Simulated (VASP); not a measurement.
# ZrPbN3 (Amm2) in VASP: single point with r2SCAN

Aim: the single point of ZrPbN3 with r2SCAN.

Everything below comes from runs of VASP 6.6.1. Logs are shortened: lines on timing, memory, paths and dates and some standing lists are left out, and cuts for length are marked.

### Step 1. The cell of the first run

The structure is orthorhombic, space group Amm2 (No. 38). Conventional cell: a = 4.850 Å, b = 5.059 Å, c = 6.065 Å, α = 90.00°, β = 90.00°, γ = 90.00°. Pb (site symmetry mm2) has 7 N at 2.40 to 2.61 Å within 3.2 Å. Within 1.8 Å of N (site symmetry m) lie 1 N at 1.38 Å. N (site symmetry mm2) has 3 Pb at 2.40 to 2.61 Å and 2 Zr at 2.43 Å and 8 N at 3.12 to 3.27 Å within 3.3 Å. Zr (site symmetry mm2) has 6 N at 2.08 to 2.43 Å within 2.8 Å.

### Step 2. Single point, r2SCAN, non-collinear spin, zero start, spin-orbit coupling

Input file POSCAR:

```
ZrPbN3
1.0
    2.5293344973      3.0325821588      0.0000000000
    2.5293344973     -3.0325821588      0.0000000000
    0.0000000000      0.0000000000     -4.8503967173
Pb N Zr
1 3 1
Direct
    0.0767313200     -0.0767313200      0.0000000000
    0.3057585254     -0.0321162451      0.5000000000
    1.0321162451      0.6942414746      0.5000000000
    0.4719135377      0.5280864623      0.0000000000
    0.5064803718      0.4935196282      0.5000000000
```

Input file INCAR.step1:

```
  PREC = Accurate
  ENCUT = 520
  ISMEAR = -1
  SIGMA = 0.1
  LREAL = F
  LASPH = T
  NELM = 150
  MAGMOM = 0 0 0 0 0 0 0 0 0 0 0 0 0 0 0
  LSORBIT = T
  GGA_COMPAT = F
  LMAXMIX = 4
  NBANDS = 56
  GGA = PE
  ALGO = Normal
  EDIFF = 1E-4
  LWAVE = T
  LCHARG = F
```

Input file INCAR.step2:

```
  PREC = Accurate
  ENCUT = 520
  EDIFF = 1E-7
  ISMEAR = -1
  SIGMA = 0.1
  LREAL = F
  LASPH = T
  NELM = 150
  ALGO = Normal
  ISIF = 2
  LWAVE = F
  LCHARG = T
  MAGMOM = 0 0 0 0 0 0 0 0 0 0 0 0 0 0 0
  LORBIT = 11
  LSORBIT = T
  GGA_COMPAT = F
  LORBMOM = T
  LMAXMIX = 4
  METAGGA = R2SCAN
  LMIXTAU = T
  LVHAR = T
  NBANDS = 56
  ISTART = 1
```

Input file KPOINTS:

```
Automatic mesh
0
Gamma
  4 4 4
```

Potentials or basis: VASP PAW PBE potentials, release 64 (Pb_d, N, Zr_sv).

Command:

```
$ cat potpaw_PBE.64/Pb_d/POTCAR potpaw_PBE.64/N/POTCAR potpaw_PBE.64/Zr_sv/POTCAR > POTCAR
$ cp INCAR.step1 INCAR
$ mpirun -np 1 vasp_ncl > vasp.out
$ cp INCAR.step2 INCAR
$ mpirun -np 1 vasp_ncl > vasp.out
```

OUTCAR:

```text
PREC = Accurate
   ENCUT = 520
   EDIFF = 1E-7
   ISMEAR = -1
   LREAL = F
   LASPH = T
   NELM = 150
   ISIF = 2
   LORBIT = 11
   LSORBIT = T
   METAGGA = R2SCAN
   ISTART = 1

 ion  position               nearest neighbor table
   1  0.077  0.923  0.000-   4 2.40   3 2.58   2 2.58   2 2.58   3 2.58   4 2.61   4 2.61   5 3.53
                             5 3.53   5 3.53   5 3.53   5 3.56   5 3.56
   2  0.306  0.968  0.500-   3 1.38   5 2.08   5 2.16   1 2.58   1 2.58
   3  0.032  0.694  0.500-   2 1.38   5 2.08   5 2.16   1 2.58   1 2.58
   4  0.472  0.528  0.000-   1 2.40   5 2.43   5 2.43   1 2.61   1 2.61
   5  0.506  0.494  0.500-   3 2.08   2 2.08   3 2.16   2 2.16   4 2.43   4 2.43   1 3.53   1 3.53
                             1 3.53   1 3.53   1 3.56   1 3.56

  LATTYP: Found a base centered orthorhombic cell.
 ALAT       =     5.0586689946
 B/A-ratio  =     1.1989644557
 C/A-ratio  =     0.9588286410

  Lattice vectors:

 A1 = (   2.5293344973,   3.0325821588,   0.0000000000)
 A2 = (   2.5293344973,  -3.0325821588,   0.0000000000)
 A3 = (   0.0000000000,   0.0000000000,  -4.8503967173)

Analysis of symmetry for initial positions (statically):
=====================================================================
 Subroutine PRICEL returns:
 Original cell was already a primitive cell.

 Routine SETGRP: Setting up the symmetry group for a
 base centered orthorhombic supercell.

 Subroutine GETGRP returns: Found  4 space group operations
 (whereof  4 operations were pure point group operations)
 out of a pool of  8 trial point group operations.

The static configuration has the point symmetry C_2v.

Analysis of symmetry for dynamics (positions and initial velocities):
=====================================================================
 Subroutine PRICEL returns:
 Original cell was already a primitive cell.

 Routine SETGRP: Setting up the symmetry group for a
 base centered orthorhombic supercell.

 Subroutine GETGRP returns: Found  4 space group operations
 (whereof  4 operations were pure point group operations)
 out of a pool of  8 trial point group operations.

The dynamic configuration has the point symmetry C_2v.

Analysis of structural, dynamic, and magnetic symmetry:
=====================================================================
 Subroutine PRICEL returns:
 Original cell was already a primitive cell.

 Routine SETGRP: Setting up the symmetry group for a
 base centered orthorhombic supercell.

 Subroutine GETGRP returns: Found  4 space group operations
 (whereof  4 operations were pure point group operations)
 out of a pool of  8 trial point group operations.

The overall configuration has the point symmetry C_2v.

 Subroutine INISYM returns: Found  4 space group operations
 (whereof  4 operations are pure point group operations),
 and found     1 'primitive' translations

----------------------------------------------------------------------------------------

                                     Primitive cell

  volume of cell :      74.4091

  direct lattice vectors                    reciprocal lattice vectors
     2.529334497  3.032582159  0.000000000     0.197680457  0.164875995  0.000000000
     2.529334497 -3.032582159  0.000000000     0.197680457 -0.164875995  0.000000000
     0.000000000  0.000000000 -4.850396717     0.000000000  0.000000000 -0.206168703

  length of vectors
     3.948934989  3.948934989  4.850396717     0.257413397  0.257413397  0.206168703

  position of ions in fractional coordinates (direct lattice)
     0.076731320  0.923268680  0.000000000
     0.305758525  0.967883755  0.500000000
     0.032116245  0.694241475  0.500000000
     0.471913538  0.528086462  0.000000000
     0.506480372  0.493519628  0.500000000

  ion indices of the primitive-cell ions
   primitive index   ion index
                 1           1
                 2           2
                 3           3
[... 124 lines left out ...]

 E-fermi :   6.8756     XC(G=0): -11.4939

 val. band max:        6.8562621127   @ k =  -0.2500   0.2500   0.5000
 cond. band min:       7.0001361787   @ k =   0.5000  -0.2500   0.5000
 fundamental gap:      0.1438740660
 Fermi energy:         6.8755924531

 k-point     1 :       0.0000    0.0000    0.0000
  band No.  band energies     occupation
      1     -43.5907      1.00000
      2     -43.5907      1.00000
      3     -22.1783      1.00000
      4     -22.1783      1.00000
      5     -20.5760      1.00000
      6     -20.5760      1.00000
[... 1333 lines left out ...]
     52      11.4345      0.00000
     53      13.5072      0.00000

 [... further k-points ...]

 [bands above 53 left out]

------------------------ aborting loop because EDIFF is reached ----------------------------------------

  FORCE on cell =-STRESS in cart. coord.  units (eV):
  Direction    XX          YY          ZZ          XY          YZ          ZX
  --------------------------------------------------------------------------------------
  -------------------------------------------------------------------------------------
  Total        0.3483169      0.2048253      0.0451773      0.0000000      0.0000000      0.0000000
  in kB        7.4999611      4.4102993      0.9727589      0.0000000      0.0000000      0.0000000
  external PRESSURE =       4.2943398 kB  Pullay stress =       0.0000000 kB

 VOLUME and BASIS-vectors are now :
 -----------------------------------------------------------------------------
  energy-cutoff  :      520.00
  volume of cell :       74.41
      direct lattice vectors                 reciprocal lattice vectors
     2.529334497  3.032582159  0.000000000     0.197680457  0.164875995  0.000000000
     2.529334497 -3.032582159  0.000000000     0.197680457 -0.164875995  0.000000000
     0.000000000  0.000000000 -4.850396717     0.000000000  0.000000000 -0.206168703

 POSITION                                       TOTAL-FORCE (eV/Angst)
 -----------------------------------------------------------------------------------
      2.52933     -2.56719      0.00000         0.000000     -0.054015      0.000000
      3.22147     -2.00795     -2.42520         0.129272     -0.010956      0.000000
      1.83720     -2.00795     -2.42520        -0.129272     -0.010956      0.000000
      2.52933     -0.17035      0.00000         0.000000      0.044766      0.000000
      2.52933      0.03930     -2.42520         0.000000      0.031161      0.000000
 -----------------------------------------------------------------------------------
    total drift:                               -0.000000     -0.000218     -0.000000

  FREE ENERGIE OF THE ION-ELECTRON SYSTEM (eV)
  ---------------------------------------------------
  free  energy   TOTEN  =      -107.8924439005 eV

  energy  without entropy=     -107.8434591370  energy(sigma->0) =     -107.86795152

 orbital moment (x)

 # of ion     p       d       tot
 ----------------------------------------
  1         0.000   0.000   0.000
  2         0.000   0.000   0.000
  3         0.000   0.000   0.000
  4         0.000   0.000   0.000
  5         0.000   0.000   0.000
 ----------------------------------------
            0.000   0.000   0.000

 orbital moment (y)

 # of ion     p       d       tot
 ----------------------------------------
  1         0.000   0.000   0.000
  2         0.000   0.000   0.000
  3         0.000   0.000   0.000
  4         0.000   0.000   0.000
  5         0.000   0.000   0.000
 ----------------------------------------
            0.000   0.000   0.000

 orbital moment (z)

 # of ion     p       d       tot
 ----------------------------------------
  1         0.000  -0.000   0.000
  2        -0.000   0.000  -0.000
  3         0.000   0.000   0.000
  4         0.000   0.000   0.000
  5        -0.000  -0.000  -0.000
 ----------------------------------------
            0.000  -0.000   0.000

 Spin-Orbit-Coupling matrix elements

 Ion:    1  E_soc:     -0.7390203
 l=   1
     0.0000000    -0.0564055    -0.0672433
    -0.0564055     0.0000000    -0.0528488
    -0.0672433    -0.0528488     0.0000000
 l=   2
     0.0000000    -0.0130722     0.0000000    -0.0129012    -0.0518218
    -0.0130722     0.0000000    -0.0384013    -0.0129009    -0.0127989
     0.0000000    -0.0384013     0.0000000    -0.0382738     0.0000000
    -0.0129012    -0.0129009    -0.0382738     0.0000000    -0.0128424
    -0.0518218    -0.0127989     0.0000000    -0.0128424     0.0000000
 l=   3
     0.0000000     0.0000000     0.0000000     0.0000000     0.0000000     0.0000000     0.0000000
     0.0000000     0.0000000     0.0000000     0.0000000     0.0000000     0.0000000     0.0000000
     0.0000000     0.0000000     0.0000000     0.0000000     0.0000000     0.0000000     0.0000000
     0.0000000     0.0000000     0.0000000     0.0000000     0.0000000     0.0000000     0.0000000
[... 69 lines left out ...]
 l=   2
     0.0000000    -0.0000839     0.0000000    -0.0001114    -0.0003847
    -0.0000839     0.0000000    -0.0001765    -0.0001369    -0.0000673
     0.0000000    -0.0001765     0.0000000    -0.0002470     0.0000000
    -0.0001114    -0.0001369    -0.0002470     0.0000000    -0.0001021
    -0.0003847    -0.0000673     0.0000000    -0.0001021     0.0000000
 l=   3
     0.0000000     0.0000000     0.0000000     0.0000000     0.0000000     0.0000000     0.0000000
     0.0000000     0.0000000     0.0000000     0.0000000     0.0000000     0.0000000     0.0000000
     0.0000000     0.0000000     0.0000000     0.0000000     0.0000000     0.0000000     0.0000000
     0.0000000     0.0000000     0.0000000     0.0000000     0.0000000     0.0000000     0.0000000
     0.0000000     0.0000000     0.0000000     0.0000000     0.0000000     0.0000000     0.0000000
     0.0000000     0.0000000     0.0000000     0.0000000     0.0000000     0.0000000     0.0000000
     0.0000000     0.0000000     0.0000000     0.0000000     0.0000000     0.0000000     0.0000000

 total charge

# of ion       s       p       d       tot
------------------------------------------
    1        1.398   0.592   9.878  11.868
    2        1.272   2.534   0.000   3.806
    3        1.272   2.534   0.000   3.806
    4        1.295   2.260   0.000   3.554
    5        2.163   6.039   1.519   9.721
--------------------------------------------------
tot          7.399  13.959  11.397  32.755

 magnetization (x)

# of ion       s       p       d       tot
------------------------------------------
    1        0.000   0.000   0.000   0.000
    2        0.000   0.000   0.000   0.000
    3        0.000   0.000   0.000   0.000
    4        0.000   0.000   0.000   0.000
    5        0.000   0.000   0.000   0.000
--------------------------------------------------
tot          0.000   0.000   0.000   0.000

 magnetization (y)

# of ion       s       p       d       tot
------------------------------------------
    1        0.000   0.000   0.000   0.000
    2        0.000   0.000   0.000   0.000
    3        0.000   0.000   0.000   0.000
    4        0.000   0.000   0.000   0.000
    5        0.000   0.000   0.000   0.000
--------------------------------------------------
tot          0.000   0.000   0.000   0.000

 magnetization (z)

# of ion       s       p       d       tot
------------------------------------------
    1        0.000   0.000   0.000   0.000
    2        0.000   0.000   0.000   0.000
    3       -0.000  -0.000   0.000  -0.000
    4        0.000   0.000   0.000   0.000
    5        0.000   0.000   0.000   0.000
--------------------------------------------------
tot          0.000   0.000   0.000   0.000
```

Wall time 22 min (1 thread of Intel Xeon 6975P-C, shared host); peak memory 0.49 GiB.

Results:

| Property | Result |
| --- | --- |
| Free energy | -107.8924 eV |
| Pressure | 0.4 GPa |
| Largest force | 0.130 eV/Å |
| Net moment | 0.00 μB per cell |
| Valence electrons inside the program's atomic spheres | Pb 11.87; N 3.81, 3.55 (each value once); Zr 9.72 |

Forces on the atoms (eV/Å):
```
Pb   0.000 -0.054  0.000
N    0.129 -0.011  0.000
N   -0.129 -0.011  0.000
N    0.000  0.045  0.000
Zr   0.000  0.031  0.000
```

Stress tensor (GPa, compression positive):
```
0.75 0.00 0.00
0.00 0.44 0.00
0.00 0.00 0.10
```

Moments on the atoms (μB; x, y, z):
```
Pb  0.00 0.00 0.00
N   0.00 0.00 0.00
N   0.00 0.00 0.00
N   0.00 0.00 0.00
Zr  0.00 0.00 0.00
```

Caveat: the k points lie up to 0.40 Å⁻¹ apart; the PAW data sets were made with another functional, which shifts forces and pressure a little.
